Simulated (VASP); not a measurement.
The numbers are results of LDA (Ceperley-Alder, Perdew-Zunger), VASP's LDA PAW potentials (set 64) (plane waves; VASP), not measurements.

VASP ran on this input.

### QPOINTS
```
k-points along high-symmetry lines
13
Line-mode
Cartesian
  0.000000   0.000000   0.000000 ! GAMMA
  0.000000   0.252936   0.000000 ! X

  0.000000   0.252936   0.000000 ! X
  0.063234   0.252936   0.063234 ! U

  0.189702   0.189702   0.000000 ! K
  0.000000   0.000000   0.000000 ! GAMMA

  0.000000   0.000000   0.000000 ! GAMMA
  0.126468   0.126468   0.126468 ! L

  0.126468   0.126468   0.126468 ! L
  0.126468   0.252936   0.000000 ! W

  0.126468   0.252936   0.000000 ! W
  0.000000   0.252936   0.000000 ! X
```

**POSCAR**
```
Al
1
    0.0000000000     7.9071409868     7.9071409868
    7.9071409868     0.0000000000     7.9071409868
    7.9071409868     7.9071409868     0.0000000000
Al
64
Direct
  0.0000000000   0.0000000000   0.0000000000
  0.0000000000   0.0000000000   0.2500000000
  0.0000000000   0.0000000000   0.5000000000
  0.0000000000   0.0000000000   0.7500000000
  0.0000000000   0.2500000000   0.0000000000
  0.0000000000   0.2500000000   0.2500000000
  0.0000000000   0.2500000000   0.5000000000
  0.0000000000   0.2500000000   0.7500000000
  0.0000000000   0.5000000000   0.0000000000
  0.0000000000   0.5000000000   0.2500000000
  0.0000000000   0.5000000000   0.5000000000
  0.0000000000   0.5000000000   0.7500000000
  0.0000000000   0.7500000000   0.0000000000
  0.0000000000   0.7500000000   0.2500000000
  0.0000000000   0.7500000000   0.5000000000
  0.0000000000   0.7500000000   0.7500000000
  0.2500000000   0.0000000000   0.0000000000
  0.2500000000   0.0000000000   0.2500000000
  0.2500000000   0.0000000000   0.5000000000
  0.2500000000   0.0000000000   0.7500000000
  0.2500000000   0.2500000000   0.0000000000
  0.2500000000   0.2500000000   0.2500000000
  0.2500000000   0.2500000000   0.5000000000
  0.2500000000   0.2500000000   0.7500000000
  0.2500000000   0.5000000000   0.0000000000
  0.2500000000   0.5000000000   0.2500000000
  0.2500000000   0.5000000000   0.5000000000
  0.2500000000   0.5000000000   0.7500000000
  0.2500000000   0.7500000000   0.0000000000
  0.2500000000   0.7500000000   0.2500000000
  0.2500000000   0.7500000000   0.5000000000
  0.2500000000   0.7500000000   0.7500000000
  0.5000000000   0.0000000000   0.0000000000
  0.5000000000   0.0000000000   0.2500000000
  0.5000000000   0.0000000000   0.5000000000
  0.5000000000   0.0000000000   0.7500000000
  0.5000000000   0.2500000000   0.0000000000
  0.5000000000   0.2500000000   0.2500000000
  0.5000000000   0.2500000000   0.5000000000
  0.5000000000   0.2500000000   0.7500000000
  0.5000000000   0.5000000000   0.0000000000
  0.5000000000   0.5000000000   0.2500000000
  0.5000000000   0.5000000000   0.5000000000
  0.5000000000   0.5000000000   0.7500000000
  0.5000000000   0.7500000000   0.0000000000
  0.5000000000   0.7500000000   0.2500000000
  0.5000000000   0.7500000000   0.5000000000
  0.5000000000   0.7500000000   0.7500000000
  0.7500000000   0.0000000000   0.0000000000
  0.7500000000   0.0000000000   0.2500000000
  0.7500000000   0.0000000000   0.5000000000
  0.7500000000   0.0000000000   0.7500000000
  0.7500000000   0.2500000000   0.0000000000
  0.7500000000   0.2500000000   0.2500000000
  0.7500000000   0.2500000000   0.5000000000
  0.7500000000   0.2500000000   0.7500000000
  0.7500000000   0.5000000000   0.0000000000
  0.7500000000   0.5000000000   0.2500000000
  0.7500000000   0.5000000000   0.5000000000
  0.7500000000   0.5000000000   0.7500000000
  0.7500000000   0.7500000000   0.0000000000
  0.7500000000   0.7500000000   0.2500000000
  0.7500000000   0.7500000000   0.5000000000
  0.7500000000   0.7500000000   0.7500000000
```

**INCAR**
```
POTIM = 0.015
LWAVE = .FALSE.
ALGO = Normal   ! blocked Davidson
LASPH = .TRUE.   ! aspherical one-centre terms
PREC = Accurate
ISMEAR = 1   ! Methfessel-Paxton
LPHON_DISPERSION = .TRUE.
ISIF = 2   ! forces and stress, cell fixed
NELM = 100   ! most electronic steps
IBRION = 6
NFREE = 2
SYSTEM = Al
SIGMA = 0.1
LCHARG = .FALSE.
EDIFF = 1E-7
NSW = 1   ! most ionic steps
LREAL = .FALSE.   ! projection in real space or not
ENCUT = 400
```

KPOINTS:
```
kpoints
0
Gamma
3 3 3
```

POTCAR, in this order: Al (LDA.64 set). Program: vasp_std.

The resulting files:

OSZICAR:
```
       N       E                     dE             d eps       ncg     rms          rms(c)
DAV:   1     0.212108859781E+03    0.21211E+03   -0.58302E+04  1032   0.981E+02
DAV:   2    -0.242680171968E+03   -0.45479E+03   -0.42868E+03  1221   0.142E+02
DAV:   3    -0.269819987455E+03   -0.27140E+02   -0.25776E+02  1248   0.284E+01
DAV:   4    -0.270410969467E+03   -0.59098E+00   -0.58269E+00  1192   0.421E+00
DAV:   5    -0.270419678032E+03   -0.87086E-02   -0.86839E-02  1199   0.507E-01    0.119E+01
DAV:   6    -0.269267319684E+03    0.11524E+01   -0.13094E-01  1160   0.736E-01    0.670E+00
DAV:   7    -0.268528979602E+03    0.73834E+00   -0.26707E-01  1118   0.102E+00    0.100E+00
DAV:   8    -0.268516000107E+03    0.12979E-01   -0.73366E-03  1200   0.174E-01    0.645E-02
DAV:   9    -0.268515986463E+03    0.13645E-04   -0.32814E-05  1191   0.121E-02    0.829E-03
DAV:  10    -0.268515984830E+03    0.16329E-05   -0.67366E-07  1176   0.230E-03    0.190E-03
DAV:  11    -0.268515984632E+03    0.19774E-06   -0.66665E-08   695   0.538E-04    0.307E-04
DAV:  12    -0.268515984634E+03   -0.19354E-08   -0.62342E-09   648   0.247E-04
   1 F= -.26851598E+03 E0= -.26852820E+03  d E =0.366358E-01
 Found     1 degrees of freedom:
       N       E                     dE             d eps       ncg     rms          rms(c)
DAV:   1    -0.268515423077E+03    0.56156E-03   -0.26848E-02  1591   0.378E-01    0.522E-02
DAV:   2    -0.268515385400E+03    0.37676E-04   -0.10796E-03  1720   0.779E-02    0.314E-02
DAV:   3    -0.268515374911E+03    0.10489E-04   -0.50289E-05  1759   0.152E-02    0.172E-02
DAV:   4    -0.268515372317E+03    0.25943E-05   -0.87395E-06  1728   0.572E-03    0.730E-03
DAV:   5    -0.268515372243E+03    0.73297E-07   -0.92949E-07  1783   0.204E-03
   2 F= -.26851537E+03 E0= -.26852758E+03  d E =0.366263E-01
       N       E                     dE             d eps       ncg     rms          rms(c)
DAV:   1    -0.268515616637E+03   -0.24432E-03   -0.96226E-02  1568   0.666E-01    0.993E-02
DAV:   2    -0.268515423879E+03    0.19276E-03   -0.39772E-03  1720   0.148E-01    0.605E-02
DAV:   3    -0.268515381998E+03    0.41881E-04   -0.20467E-04  1775   0.304E-02    0.322E-02
DAV:   4    -0.268515372494E+03    0.95040E-05   -0.33927E-05  1744   0.113E-02    0.134E-02
DAV:   5    -0.268515372246E+03    0.24833E-06   -0.33415E-06  1815   0.390E-03    0.394E-03
DAV:   6    -0.268515372246E+03   -0.10004E-10   -0.15024E-07  1032   0.911E-04
   3 F= -.26851537E+03 E0= -.26852758E+03  d E =0.366263E-01
```

**OUTCAR**
```
------------------------ aborting loop because EDIFF is reached ----------------------------------------
  FORCE on cell =-STRESS in cart. coord.  units (eV):
  Direction    XX          YY          ZZ          XY          YZ          ZX
  --------------------------------------------------------------------------------------
  Total       15.2166392     15.2156873     15.2156873      0.0000000     -0.0000000      0.0000000
  in kB       24.6570367     24.6554942     24.6554942      0.0000000     -0.0000000      0.0000000
  external PRESSURE =      24.6560084 kB  Pullay stress =       0.0000000 kB
  volume of cell :      988.75
      direct lattice vectors                 reciprocal lattice vectors
     0.000000000  7.907140987  7.907140987    -0.063233981  0.063233981  0.063233981
     7.907140987  0.000000000  7.907140987     0.063233981 -0.063233981  0.063233981
     7.907140987  7.907140987  0.000000000     0.063233981  0.063233981 -0.063233981
 POSITION                                       TOTAL-FORCE (eV/Angst)
 -----------------------------------------------------------------------------------
     -0.01500      0.00000      0.00000         0.081700      0.000000     -0.000000
      1.97679      1.97679      0.00000        -0.011200     -0.010359     -0.000000
      3.95357      3.95357      0.00000        -0.000161     -0.000691     -0.000000
      5.93036      5.93036      0.00000        -0.011613     -0.010914     -0.000000
      1.97679      0.00000      1.97679        -0.011200      0.000000     -0.010359
      3.95357      1.97679      1.97679         0.000742      0.000134      0.000134
      5.93036      3.95357      1.97679        -0.000390      0.000130      0.001051
      7.90714      5.93036      1.97679         0.002688      0.000056     -0.000056
      3.95357      0.00000      3.95357        -0.000161      0.000000     -0.000691
      5.93036      1.97679      3.95357        -0.000390      0.001051      0.000130
      7.90714      3.95357      3.95357        -0.001731      0.000000     -0.000000
      9.88393      5.93036      3.95357        -0.000388      0.001049      0.000149
      5.93036      0.00000      5.93036        -0.011613      0.000000     -0.010914
      7.90714      1.97679      5.93036         0.002688     -0.000056      0.000056
      9.88393      3.95357      5.93036        -0.000388      0.000149      0.001049
     11.86071      5.93036      5.93036         0.000707      0.000143      0.000143
      0.00000      1.97679      1.97679         0.002688     -0.000056     -0.000056
      1.97679      3.95357      1.97679        -0.000388      0.000149     -0.001049
      3.95357      5.93036      1.97679         0.000707      0.000143     -0.000143
      5.93036      7.90714      1.97679        -0.011613      0.000000      0.010914
      1.97679      1.97679      3.95357        -0.000388     -0.001049      0.000149
      3.95357      3.95357      3.95357         0.001533      0.000000     -0.000000
      5.93036      5.93036      3.95357        -0.000390     -0.001051     -0.000130
      7.90714      7.90714      3.95357         0.002304      0.000000     -0.000002
      3.95357      1.97679      5.93036         0.000707     -0.000143      0.000143
      5.93036      3.95357      5.93036        -0.000390     -0.000130     -0.001051
      7.90714      5.93036      5.93036         0.000190      0.000004      0.000004
      9.88393      7.90714      5.93036        -0.000676      0.000000     -0.000932
      5.93036      1.97679      7.90714        -0.011613      0.010914     -0.000000
      7.90714      3.95357      7.90714         0.002304     -0.000002     -0.000000
      9.88393      5.93036      7.90714        -0.000676     -0.000932     -0.000000
     11.86071      7.90714      7.90714        -0.001232      0.000000     -0.000000
      0.00000      3.95357      3.95357        -0.001731     -0.000000     -0.000000
      1.97679      5.93036      3.95357        -0.000388      0.001049     -0.000149
      3.95357      7.90714      3.95357        -0.000161      0.000000      0.000691
      5.93036      9.88393      3.95357        -0.000390      0.001051     -0.000130
      1.97679      3.95357      5.93036        -0.000388     -0.000149      0.001049
      3.95357      5.93036      5.93036         0.000742     -0.000134     -0.000134
      5.93036      7.90714      5.93036        -0.000674      0.000000      0.000953
      7.90714      9.88393      5.93036         0.000190     -0.000004      0.000004
      3.95357      3.95357      7.90714        -0.000161      0.000691     -0.000000
      5.93036      5.93036      7.90714        -0.000674      0.000953     -0.000000
      7.90714      7.90714      7.90714        -0.001874      0.000000     -0.000000
      9.88393      9.88393      7.90714        -0.000676      0.000932     -0.000000
      5.93036      3.95357      9.88393        -0.000390     -0.000130      0.001051
      7.90714      5.93036      9.88393         0.000190      0.000004     -0.000004
      9.88393      7.90714      9.88393        -0.000676      0.000000      0.000932
     11.86071      9.88393      9.88393         0.000707     -0.000143     -0.000143
      0.00000      5.93036      5.93036         0.002688      0.000056      0.000056
      1.97679      7.90714      5.93036        -0.011200      0.000000      0.010359
      3.95357      9.88393      5.93036         0.000742      0.000134     -0.000134
      5.93036     11.86071      5.93036        -0.000390      0.000130     -0.001051
      1.97679      5.93036      7.90714        -0.011200      0.010359     -0.000000
      3.95357      7.90714      7.90714        -0.001208      0.000000     -0.000000
      5.93036      9.88393      7.90714        -0.000674     -0.000953     -0.000000
      7.90714     11.86071      7.90714         0.002304      0.000002     -0.000000
      3.95357      5.93036      9.88393         0.000742     -0.000134      0.000134
      5.93036      7.90714      9.88393        -0.000674      0.000000     -0.000953
      7.90714      9.88393      9.88393         0.000190     -0.000004     -0.000004
      9.88393     11.86071      9.88393        -0.000388     -0.000149     -0.001049
      5.93036      5.93036     11.86071        -0.000390     -0.001051      0.000130
      7.90714      7.90714     11.86071         0.002304      0.000000      0.000002
      9.88393      9.88393     11.86071        -0.000388     -0.001049     -0.000149
     11.86071     11.86071     11.86071         0.001533      0.000000     -0.000000
 -----------------------------------------------------------------------------------
    total drift:                               -0.000035     -0.000000     -0.000000
  FREE ENERGIE OF THE ION-ELECTRON SYSTEM (eV)
  ---------------------------------------------------
  free  energy   TOTEN  =      -268.5153722456 eV

  energy  without entropy=     -268.5519985830  energy(sigma->0) =     -268.52758102
```
(Selected blocks of OUTCAR.)

The cell is a supercell, built from Al (fcc).
